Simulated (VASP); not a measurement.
All values below come from RPBE GGA, VASP's PBE PAW potentials (set 64) (plane waves; VASP).

Input for VASP

### KPOINTS
```
Automatic mesh
0
Gamma
12 12 9
0 0 0
```

### INCAR
```
SYSTEM=AlB2
PREC=Accurate; ENCUT=520; LREAL=.False.
LASPH=.True.
EDIFF=1E-7; NELM=100; ALGO=Normal
ISMEAR=1; SIGMA=0.1
GGA=RP
IBRION=2; NSW=30; ISIF=4
EDIFFG=-0.01
LWAVE=.False.; LCHARG=.False.
```

**POSCAR**
```
AlB2
1
    1.5406833837    -2.6685414189     0.0000000000
    1.5406833837     2.6685414189     0.0000000000
    0.0000000000     0.0000000000     3.3780366900
Al B
1 2
Direct
  0.0000000000   0.0000000000   0.0000000000
  0.3333330000   0.6666670000   0.5000000000
  0.6666670000   0.3333330000   0.5000000000
```

POTCAR, in this order: Al B (PBE.64 set). Program: vasp_std.

The resulting files:

### OUTCAR
```
 ion  position               nearest neighbor table
   1  0.000  0.000  0.000-   2 2.45   3 2.45   2 2.45   3 2.45   3 2.45   3 2.45   2 2.45   2 2.45
                             3 2.45   3 2.45   2 2.45   2 2.45
   2  0.333  0.667  0.500-   3 1.78   3 1.78   3 1.78   1 2.45   1 2.45   1 2.45   1 2.45   1 2.45
                             1 2.45
   3  0.667  0.333  0.500-   2 1.78   2 1.78   2 1.78   1 2.45   1 2.45   1 2.45   1 2.45   1 2.45
                             1 2.45
  LATTYP: Found a hexagonal cell.
 ALAT       =     3.0813663517
 C/A-ratio  =     1.0962788271
 Subroutine PRICEL returns:
 Original cell was already a primitive cell.
 Subroutine GETGRP returns: Found 24 space group operations
The static configuration has the point symmetry D_6h.
The dynamic configuration has the point symmetry D_6h.
 Subroutine INISYM returns: Found 24 space group operations
 Subroutine IBZKPT returns following result:
 Found     95 irreducible k-points:

 Following reciprocal coordinates:
            Coordinates               Weight
  0.000000  0.000000  0.000000      1.000000
  0.083333 -0.000000  0.000000      6.000000
  0.166667 -0.000000  0.000000      6.000000
  0.250000 -0.000000  0.000000      6.000000
  0.333333 -0.000000  0.000000      6.000000
  0.416667 -0.000000  0.000000      6.000000
  0.500000 -0.000000  0.000000      3.000000
  0.083333  0.083333  0.000000      6.000000
  0.166667  0.083333  0.000000     12.000000
  0.250000  0.083333  0.000000     12.000000
  0.333333  0.083333  0.000000     12.000000
  0.416667  0.083333  0.000000     12.000000
  0.166667  0.166667  0.000000      6.000000
  0.250000  0.166667  0.000000     12.000000
  0.333333  0.166667  0.000000     12.000000
  0.416667  0.166667  0.000000      6.000000
  0.250000  0.250000  0.000000      6.000000
  0.333333  0.250000  0.000000     12.000000
  0.333333  0.333333  0.000000      2.000000
...
```

File OSZICAR:
```
       N       E                     dE             d eps       ncg     rms          rms(c)
DAV:   1     0.714885192763E+01    0.71489E+01   -0.38458E+03  1600   0.869E+02
DAV:   2    -0.173483840756E+02   -0.24497E+02   -0.23472E+02  2160   0.120E+02
DAV:   3    -0.177135988285E+02   -0.36521E+00   -0.34566E+00  2040   0.172E+01
DAV:   4    -0.177147851154E+02   -0.11863E-02   -0.11864E-02  2424   0.805E-01
DAV:   5    -0.177147861905E+02   -0.10751E-05   -0.10747E-05  2136   0.190E-02    0.526E+00
DAV:   6    -0.165349936520E+02    0.11798E+01   -0.26185E+00  1752   0.911E+00    0.251E+00
DAV:   7    -0.163672394840E+02    0.16775E+00   -0.94219E-01  2048   0.549E+00    0.849E-01
DAV:   8    -0.163664697131E+02    0.76977E-03   -0.42009E-02  1752   0.169E+00    0.306E-01
DAV:   9    -0.163646059276E+02    0.18638E-02   -0.10504E-02  1824   0.595E-01    0.682E-02
DAV:  10    -0.163646201132E+02   -0.14186E-04   -0.14707E-04  2160   0.123E-01    0.450E-02
DAV:  11    -0.163646201478E+02   -0.34575E-07   -0.14807E-05  1992   0.283E-02    0.372E-03
DAV:  12    -0.163646197451E+02    0.40269E-06   -0.48251E-07  2096   0.627E-03    0.126E-03
DAV:  13    -0.163646197472E+02   -0.21879E-08   -0.26858E-07  1776   0.314E-03
   1 F= -.16364620E+02 E0= -.16364528E+02  d E =-.163646E+02
       N       E                     dE             d eps       ncg     rms          rms(c)
DAV:   1    -0.163699461264E+02   -0.53264E-02   -0.10211E-01  2216   0.277E+00    0.213E-01
DAV:   2    -0.163678376769E+02    0.21084E-02   -0.56028E-03  1968   0.505E-01    0.108E-01
DAV:   3    -0.163674924555E+02    0.34522E-03   -0.18520E-03  2032   0.256E-01    0.350E-02
DAV:   4    -0.163674839900E+02    0.84654E-05   -0.53257E-05  1792   0.618E-02    0.125E-02
DAV:   5    -0.163674838434E+02    0.14663E-06   -0.55883E-06  2032   0.155E-02    0.352E-03
DAV:   6    -0.163674836728E+02    0.17056E-06   -0.75398E-07  1808   0.586E-03    0.872E-04
DAV:   7    -0.163674836571E+02    0.15679E-07   -0.24747E-08  1048   0.132E-03
   2 F= -.16367484E+02 E0= -.16367259E+02  d E =-.286391E-02
       N       E                     dE             d eps       ncg     rms          rms(c)
DAV:   1    -0.163678971892E+02   -0.41352E-03   -0.50893E-03  2216   0.620E-01    0.479E-02
DAV:   2    -0.163677919997E+02    0.10519E-03   -0.27875E-04  1960   0.112E-01    0.243E-02
DAV:   3    -0.163677742011E+02    0.17799E-04   -0.92585E-05  2000   0.573E-02    0.788E-03
DAV:   4    -0.163677732628E+02    0.93827E-06   -0.26275E-06  1816   0.138E-02    0.280E-03
DAV:   5    -0.163677731228E+02    0.13997E-06   -0.26414E-07  1880   0.339E-03    0.819E-04
DAV:   6    -0.163677731277E+02   -0.48854E-08   -0.34557E-08   928   0.129E-03
   3 F= -.16367773E+02 E0= -.16367597E+02  d E =-.315338E-02
```

OUTCAR:
```
------------------------ aborting loop because EDIFF is reached ----------------------------------------
  FORCE on cell =-STRESS in cart. coord.  units (eV):
  Direction    XX          YY          ZZ          XY          YZ          ZX
  --------------------------------------------------------------------------------------
  Total       -1.4912199     -1.4912194     -1.5105650      0.0000000      0.0000000     -0.0000000
  in kB      -86.0142818    -86.0142523    -87.1301153      0.0000000      0.0000000     -0.0000000
  external PRESSURE =     -86.3862165 kB  Pullay stress =       0.0000000 kB
  volume of cell :       27.78
      direct lattice vectors                 reciprocal lattice vectors
     1.535172163 -2.658995729 -0.000000000     0.325696369 -0.188040919 -0.000000000
     1.535172163  2.658995729 -0.000000000     0.325696369  0.188040919  0.000000000
    -0.000000000 -0.000000000  3.402334291     0.000000000  0.000000000  0.293915857
 POSITION                                       TOTAL-FORCE (eV/Angst)
 -----------------------------------------------------------------------------------
     -0.00000     -0.00000      3.40233        -0.000000     -0.000000      0.000000
      1.53517      0.88633      1.70117        -0.000000     -0.000000      0.000000
      1.53517     -0.88633      1.70117         0.000000      0.000000      0.000000
 -----------------------------------------------------------------------------------
    total drift:                                0.000000     -0.000000      0.000000
  FREE ENERGIE OF THE ION-ELECTRON SYSTEM (eV)
  ---------------------------------------------------
  free  energy   TOTEN  =       -16.3677731277 eV

  energy  without entropy=      -16.3672436511  energy(sigma->0) =      -16.36759664

 reached required accuracy - stopping structural energy minimisation
```
(Selected blocks of OUTCAR.)

CONTCAR:
```
AlB2
   1.00000000000000
     1.5351721631678825   -2.6589957289713229   -0.0000000000000000
     1.5351721631678825    2.6589957289713229   -0.0000000000000000
    -0.0000000000000000   -0.0000000000000000    3.4023342913997863
  Al              B
     1     2
Direct
     0.0000000000000000    0.0000000000000000    1.0000000000000000
     0.3333330000000032    0.6666669999999968    0.5000000000000000
     0.6666669999999968    0.3333330000000032    0.5000000000000000
```

File OUTCAR:
```
 val. band max:        9.1072055097   @ k =   0.4167   0.0833   0.1111

 cond. band min:       9.1595275045   @ k =   0.2500  -0.0000   0.0000


 Fermi energy:         9.1157220720

 k-point     1 :       0.0000    0.0000    0.0000
  band No.  band energies     occupation
      1      -5.8805      2.00000
      2       4.1561      2.00000
      3       7.8414      2.00000
      4       7.8415      2.00000
      5       8.1212      2.00000
      6      12.6694      0.00000
      7      12.6694      0.00000
      8      15.6655      0.00000

 k-point     2 :       0.0833   -0.0000    0.0000
  band No.  band energies     occupation
      1      -5.7551      2.00000
      2       4.2847      2.00000
      3       7.1276      2.00000
      4       7.4785      2.00000
      5       8.2373      2.00000
      6      12.5053      0.00000
      7      13.2685      0.00000
      8      15.9145      0.00000

 k-point     3 :       0.1667   -0.0000    0.0000
  band No.  band energies     occupation
      1      -5.3798      2.00000
      2       4.6687      2.00000
      3       5.5165      2.00000
      4       6.7342      2.00000
      5       8.5865      2.00000
      6      12.0430      0.00000
      7      14.6989      0.00000
      8      16.2878      0.00000

 k-point     4 :       0.2500   -0.0000    0.0000
  band No.  band energies     occupation
      1      -4.7575      2.00000
      2       3.6473      2.00000
      3       5.3013      2.00000
      4       5.9981      2.00000
      5       9.1595      0.33159
      6      11.5154      0.00000
      7      14.5292      0.00000
      8      16.0145      0.00000

 k-point     5 :       0.3333   -0.0000    0.0000
  band No.  band energies     occupation
      1      -3.8933      2.00000
      2       1.7988      2.00000
      3       5.4237      2.00000
      4       6.1624      2.00000
      5       9.9302     -0.00000
      6      11.0999     -0.00000
      7      12.6671      0.00000
...
```

The compound is AlB2 in the AlB2 type structure. This cell is one point of a volume scan, at 1.06 of the reference volume. Symmetry was kept, so distortions that lower it aren't found. The electron count is odd and the run is not spin-polarised, which forces a metal.
